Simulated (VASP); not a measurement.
# SrNbO3 (Pm-3m) in VASP: notebook

Runs on SrNbO3. Level: r2SCAN. Tasks: single point.

Everything below comes from runs of VASP 6.6.1. Logs are shortened: lines on timing, memory, paths and dates and some standing lists are left out, and cuts for length are marked.

## Step 1: The cell of the first run

Symmetry: Pm-3m, No. 221, cubic system. The conventional cell has a = 4.030 Å, b = 4.030 Å, c = 4.030 Å, α = 90.00°, β = 90.00°, γ = 90.00°. Within 3.8 Å of Sr (site symmetry m-3m) lie 12 O at 2.85 Å and 8 Nb at 3.49 Å. Within 2.7 Å of Nb (site symmetry m-3m) lie 6 O at 2.02 Å. O (site symmetry 4/mmm) has 2 Nb at 2.02 Å within 2.7 Å.

## Step 2: Single point, r2SCAN

File POSCAR:

```
SrNbO3
1.0
    4.0300000000      0.0000000000      0.0000000000
    0.0000000000      4.0300000000      0.0000000000
    0.0000000000      0.0000000000      4.0300000000
Sr Nb O
1 1 3
Direct
    0.0000000000      0.0000000000      0.0000000000
    0.5000000000      0.5000000000      0.5000000000
    0.5000000000      0.5000000000      0.0000000000
    0.0000000000      0.5000000000      0.5000000000
    0.5000000000      0.0000000000      0.5000000000
```

File INCAR.step1:

```
SYSTEM = SrNbO3
  ALGO = Normal
  EDIFF = 1E-5
  ENCUT = 660
  GGA = PE
  GGA_COMPAT = .FALSE.
  ISMEAR = 0
  LASPH = .TRUE.
  LCHARG = .FALSE.
  LREAL = .FALSE.
  LWAVE = .TRUE.
  NBANDS = 28
  NELM = 120
  PREC = Accurate
  SIGMA = 0.1
```

File INCAR.step2:

```
SYSTEM = SrNbO3
  ALGO = Normal
  EDIFF = 1E-6
  ENCUT = 660
  GGA_COMPAT = .FALSE.
  ISIF = 2
  ISMEAR = 0
  ISTART = 1
  LASPH = .TRUE.
  LCHARG = .TRUE.
  LELF = .TRUE.
  LMIXTAU = .TRUE.
  LREAL = .FALSE.
  LVHAR = .TRUE.
  LWAVE = .FALSE.
  METAGGA = R2SCAN
  NBANDS = 28
  NELM = 120
  PREC = Accurate
  SIGMA = 0.1
```

File KPOINTS:

```
k-points
0
G
  4 4 4
  0 0 0
```

Potentials or basis: VASP PAW PBE potentials, release 64 (Sr_sv, Nb_sv, O).

Command:

```console
cat potpaw_PBE.64/Sr_sv/POTCAR potpaw_PBE.64/Nb_sv/POTCAR potpaw_PBE.64/O/POTCAR > POTCAR
cp INCAR.step1 INCAR
mpirun -np 1 vasp_std > vasp.out
cp INCAR.step2 INCAR
mpirun -np 1 vasp_std > vasp.out
```

OUTCAR:

```text
SYSTEM = SrNbO3
   EDIFF = 1E-6
   ENCUT = 660
   ISIF = 2
   ISMEAR = 0
   ISTART = 1
   LASPH = .TRUE.
   LREAL = .FALSE.
   METAGGA = R2SCAN
   NELM = 120
   PREC = Accurate

 ion  position               nearest neighbor table
   1  0.000  0.000  0.000-   3 2.85   4 2.85   5 2.85   4 2.85   5 2.85   3 2.85   4 2.85   4 2.85
                             3 2.85   5 2.85   5 2.85   3 2.85   2 3.49   2 3.49   2 3.49   2 3.49
   2  0.500  0.500  0.500-   3 2.02   4 2.02   5 2.02   3 2.02   5 2.02   4 2.02   1 3.49   1 3.49
                             1 3.49   1 3.49   1 3.49   1 3.49   1 3.49   1 3.49
   3  0.500  0.500  0.000-   2 2.02   2 2.02   1 2.85   1 2.85   1 2.85   1 2.85
   4  0.000  0.500  0.500-   2 2.02   2 2.02   1 2.85   1 2.85   1 2.85   1 2.85
   5  0.500  0.000  0.500-   2 2.02   2 2.02   1 2.85   1 2.85   1 2.85   1 2.85

  LATTYP: Found a simple cubic cell.
 ALAT       =     4.0300000000

  Lattice vectors:

 A1 = (   4.0300000000,   0.0000000000,   0.0000000000)
 A2 = (   0.0000000000,   4.0300000000,   0.0000000000)
 A3 = (   0.0000000000,   0.0000000000,   4.0300000000)

Analysis of symmetry for initial positions (statically):
=====================================================================
 Subroutine PRICEL returns:
 Original cell was already a primitive cell.

 Routine SETGRP: Setting up the symmetry group for a
 simple cubic supercell.

 Subroutine GETGRP returns: Found 48 space group operations
 (whereof 48 operations were pure point group operations)
 out of a pool of 48 trial point group operations.

The static configuration has the point symmetry O_h .

Analysis of symmetry for dynamics (positions and initial velocities):
=====================================================================
 Subroutine PRICEL returns:
 Original cell was already a primitive cell.

 Routine SETGRP: Setting up the symmetry group for a
 simple cubic supercell.

 Subroutine GETGRP returns: Found 48 space group operations
 (whereof 48 operations were pure point group operations)
 out of a pool of 48 trial point group operations.

The dynamic configuration has the point symmetry O_h .

 Subroutine INISYM returns: Found 48 space group operations
 (whereof 48 operations are pure point group operations),
 and found     1 'primitive' translations

----------------------------------------------------------------------------------------

[... 84 lines left out ...]
   LREAL  =      F    real-space projection
   EDIFFG = 0.1E-04   stopping-criterion for IOM
   NSW    =      0    number of steps for IOM
   IBRION =     -1    ionic relax: 0-MD 1-quasi-New 2-CG
   NFREE  =      0    steps in history (QN), initial steepest desc. (CG)
   ISIF   =      2    stress and relaxation
   ISYM   =      2    0-nonsym 1-usesym 2-fastsym
   POTIM  = 0.5000    time-step for ionic-motion
   TEBEG  =    0.0;   TEEND  =   0.0 temperature during run
   PSTRESS=    0.0 pullay stress
   NELECT =      41.0000    total number of electrons
   NUPDOWN=      -1.0000    fix difference up-down
   EMIN   =  10.00;   EMAX   =-10.00  energy-range for DOS
   EFERMI =   0.00;   METHOD = LEGACY
   ISMEAR =     0;   SIGMA  =   0.10  broadening in eV -4-tet -1-fermi 0-gaus
   EFERMI_NEDOS =   21; number of points for ismear=-14 and -15
   IALGO  =     38    algorithm
   IMIX   =      4    mixing-type and parameters
     AMIX     =   0.40;   BMIX     =  1.00
     AMIX_MAG =   1.60;   BMIX_MAG =  1.00
  volume/ion in A,a.u.               =      13.09        88.34
  Fermi-wavevector in a.u.,A,eV,Ry     =   1.400762  2.647057 26.696463  1.962135
  Thomas-Fermi vector in A             =   2.523691
   LORBIT       =      0    0 simple, 1 ext, 2 COOP (PROOUT), +10 PAW based schemes
   METAGGA = R2SCAN    functional components
   LHFCALC =     F    Hartree Fock is set to
   AEXX    =    0.0000 exact exchange contribution
   IVDW    =     0    specifies the selected vdW correction
   LEPSILON=     F    determine dielectric tensor
   LRPA    =     F    only Hartree local field effects (RPA)
 non-spin polarized calculation
 Gauss-broadening in eV      SIGMA  =   0.10
  energy-cutoff  :      660.00
  volume of cell :       65.45
 maximum number of plane-waves:      2560
 NGX is ok and might be reduce to    36
   NGX = 17   NGY = 17   NGZ = 17

 number of electron      40.9999997 magnetization

 Free energy of the ion-electron system (eV)
  ---------------------------------------------------
  ext. energy  EPLUGINS =         0.00000000
  ---------------------------------------------------
  free energy    TOTEN  =       -73.31170398 eV

  energy without entropy =      -73.28912041  energy(sigma->0) =      -73.30041220

 E-fermi :   8.1336     XC(G=0): -11.7419

 val. band max:        8.0858756976   @ k =   0.2500   0.2500   0.0000
 cond. band min:       8.2327619920   @ k =   0.2500   0.2500   0.0000
 fundamental gap:      0.1468862945
 Fermi energy:         8.1335918721

 k-point     1 :       0.0000    0.0000    0.0000
  band No.  band energies     occupation
      1     -50.8028      2.00000
      2     -30.1438      2.00000
      3     -26.2605      2.00000
      4     -26.2605      2.00000
      5     -26.2605      2.00000
      6     -14.0813      2.00000
[... 299 lines left out ...]
     27      13.7632      0.00000
     28      13.9278      0.00000

------------------------ aborting loop because EDIFF is reached ----------------------------------------

  FORCE on cell =-STRESS in cart. coord.  units (eV):
  Direction    XX          YY          ZZ          XY          YZ          ZX
  --------------------------------------------------------------------------------------
  -------------------------------------------------------------------------------------
  Total        0.6387852      0.6387852      0.6387852      0.0000000      0.0000000     -0.0000000
  in kB       15.6368862     15.6368862     15.6368862      0.0000000      0.0000000     -0.0000000
  external PRESSURE =      15.6368862 kB  Pullay stress =       0.0000000 kB

 VOLUME and BASIS-vectors are now :
 -----------------------------------------------------------------------------
  energy-cutoff  :      660.00
  volume of cell :       65.45
      direct lattice vectors                 reciprocal lattice vectors
     4.030000000  0.000000000  0.000000000     0.248138958  0.000000000  0.000000000
     0.000000000  4.030000000  0.000000000     0.000000000  0.248138958  0.000000000
     0.000000000  0.000000000  4.030000000     0.000000000  0.000000000  0.248138958

 POSITION                                       TOTAL-FORCE (eV/Angst)
 -----------------------------------------------------------------------------------
      0.00000      0.00000      0.00000         0.000000      0.000000      0.000000
      2.01500      2.01500      2.01500         0.000000      0.000000      0.000000
      2.01500      2.01500      0.00000         0.000000      0.000000      0.000000
      0.00000      2.01500      2.01500         0.000000      0.000000      0.000000
      2.01500      0.00000      2.01500         0.000000      0.000000      0.000000
 -----------------------------------------------------------------------------------
    total drift:                                0.000000      0.000000      0.000000

  FREE ENERGIE OF THE ION-ELECTRON SYSTEM (eV)
  ---------------------------------------------------
  free  energy   TOTEN  =       -73.3117039829 eV

  energy  without entropy=      -73.2891204145  energy(sigma->0) =      -73.30041220
```

OUTCAR.step1:

```text
SYSTEM = SrNbO3
   EDIFF = 1E-5
   ENCUT = 660
   GGA = PE
   ISMEAR = 0
[... 528 lines left out ...]
      2.01500      2.01500      2.01500         0.000000      0.000000      0.000000
      2.01500      2.01500      0.00000         0.000000      0.000000      0.000000
      0.00000      2.01500      2.01500         0.000000      0.000000      0.000000
      2.01500      0.00000      2.01500         0.000000      0.000000      0.000000
 -----------------------------------------------------------------------------------
    total drift:                                0.000000      0.000000      0.000000

  FREE ENERGIE OF THE ION-ELECTRON SYSTEM (eV)
  ---------------------------------------------------
  free  energy   TOTEN  =       -40.8286992197 eV

  energy  without entropy=      -40.8070771859  energy(sigma->0) =      -40.81788820
```

OSZICAR.step1:

```text
N       E                     dE             d eps       ncg     rms          rms(c)
DAV:   1     0.433086782224E+03    0.43309E+03   -0.25947E+04   560   0.178E+03
DAV:   2    -0.130225465534E+02   -0.44611E+03   -0.43394E+03   684   0.500E+02
DAV:   3    -0.460276699888E+02   -0.33005E+02   -0.32607E+02   868   0.127E+02
DAV:   4    -0.476491327329E+02   -0.16215E+01   -0.16131E+01   876   0.225E+01
DAV:   5    -0.476775101248E+02   -0.28377E-01   -0.28122E-01   812   0.250E+00    0.198E+01
DAV:   6    -0.409318785813E+02    0.67456E+01   -0.37099E+01   872   0.383E+01    0.115E+01
DAV:   7    -0.408309174145E+02    0.10096E+00   -0.22850E+00   752   0.998E+00    0.771E+00
DAV:   8    -0.408313298330E+02   -0.41242E-03   -0.37077E-01   848   0.453E+00    0.761E-01
DAV:   9    -0.408278595421E+02    0.34703E-02   -0.44125E-02   860   0.126E+00    0.445E-01
DAV:  10    -0.408286251391E+02   -0.76560E-03   -0.47041E-03   868   0.567E-01    0.126E-01
DAV:  11    -0.408286596518E+02   -0.34513E-04   -0.48577E-04   848   0.202E-01    0.505E-02
DAV:  12    -0.408286963672E+02   -0.36715E-04   -0.10002E-04   776   0.762E-02    0.125E-02
DAV:  13    -0.408286992197E+02   -0.28524E-05   -0.11614E-05   528   0.330E-02
   1 F= -.40828699E+02 E0= -.40817888E+02  d E =-.216220E-01
```

Run time: 3.1 min. Hardware: 1 thread of Intel Xeon 8259CL, shared host; peak memory 0.22 GiB.

What came out:

| Quantity | Value |
| --- | --- |
| Free energy | -73.3117 eV |
| Pressure | 1.6 GPa |
| Band gap on the k mesh | zero (an odd number of electrons rules out a gap without spin polarisation) |

Caveat: the k points lie up to 0.39 Å⁻¹ apart, too coarse for converged energies and pressures of a metal; the PAW data sets were made with another functional, which shifts forces and pressure a little; an odd number of electrons without spin polarisation forces a metal; a magnetic or distorted state may lie lower.

## Step 3: Single point, r2SCAN

This run uses another cell than the first one, of 13.16 Å³/atom.

POSCAR: that of step 2 with these lines changed.

```diff
@@ -2,5 +2,5 @@
 1.0
-    4.0300000000      0.0000000000      0.0000000000
-    0.0000000000      4.0300000000      0.0000000000
-    0.0000000000      0.0000000000      4.0300000000
+    4.0376650259      0.0000000000      0.0000000000
+    0.0000000000      4.0376650259      0.0000000000
+    0.0000000000      0.0000000000      4.0376650259
 Sr Nb O
```

File INCAR.step1:

```
PREC     = Accurate       # precision mode
ENCUT    = 660            # plane-wave cutoff, eV
ISMEAR   = 0              # smearing method
SIGMA    = 0.1            # smearing width, eV
LREAL    = False          # projectors in reciprocal space
LASPH    = True           # aspherical terms in the spheres
NELM     = 120            # most SCF steps
NBANDS   = 28             # bands
GGA      = PE             # functional
ALGO     = Normal         # electronic algorithm
EDIFF    = 1E-5           # SCF threshold, eV
LWAVE    = True           # write WAVECAR
LCHARG   = False          # write CHGCAR
GGA_COMPAT= False
```

File INCAR.step2:

```
PREC     = Accurate       # precision mode
ENCUT    = 660            # plane-wave cutoff, eV
EDIFF    = 1E-6           # SCF threshold, eV
ISMEAR   = 0              # smearing method
SIGMA    = 0.1            # smearing width, eV
LREAL    = False          # projectors in reciprocal space
LASPH    = True           # aspherical terms in the spheres
NELM     = 120            # most SCF steps
ALGO     = Normal         # electronic algorithm
ISIF     = 2              # what is computed and relaxed
LWAVE    = False          # write WAVECAR
LCHARG   = False          # write CHGCAR
METAGGA  = R2SCAN         # meta-GGA
LMIXTAU  = True         
NBANDS   = 28             # bands
ISTART   = 1            
GGA_COMPAT= False
```

File KPOINTS:

```
Automatic mesh
0
Gamma
  10 10 10
```

Potentials or basis: VASP PAW PBE potentials, release 64 (Sr_sv, Nb_sv, O).

Command:

```console
cat potpaw_PBE.64/Sr_sv/POTCAR potpaw_PBE.64/Nb_sv/POTCAR potpaw_PBE.64/O/POTCAR > POTCAR
cp INCAR.step1 INCAR
mpirun -np 1 vasp_std > vasp.out
cp INCAR.step2 INCAR
mpirun -np 1 vasp_std > vasp.out
```

It took 13 min on 1 thread of Intel Xeon 8259CL, shared host; peak memory 0.32 GiB.

The run converged. Its results:

- Free energy: -73.4653 eV
- Pressure: -0.1 GPa
- Band gap on the k mesh: zero (an odd number of electrons rules out a gap without spin polarisation)

Levels at points of the mesh, in eV from the Fermi level:
```
           k point  band 17  band 18  band 19  band 20  band 21  band 22  band 23  band 24
(0.00, 0.00, 0.00)    -5.14    -4.46    -4.46    -4.46    -1.16    -1.16    -1.16     1.87
(0.50, 0.00, 0.00)    -6.21    -5.81    -4.67    -4.67    -0.88     1.44     1.44     3.02
(0.50, 0.50, 0.00)    -5.53    -5.53    -5.16    -4.10     1.47     1.47     2.37     3.59
(0.50, 0.50, 0.50)    -7.82    -4.02    -4.02    -4.02     2.72     2.72     2.72     3.24
```

Caveat: the PAW data sets were made with another functional, which shifts forces and pressure a little; an odd number of electrons without spin polarisation forces a metal; a magnetic or distorted state may lie lower.

The gap in the log of VASP goes by the Fermi energy; the results here count the filled bands.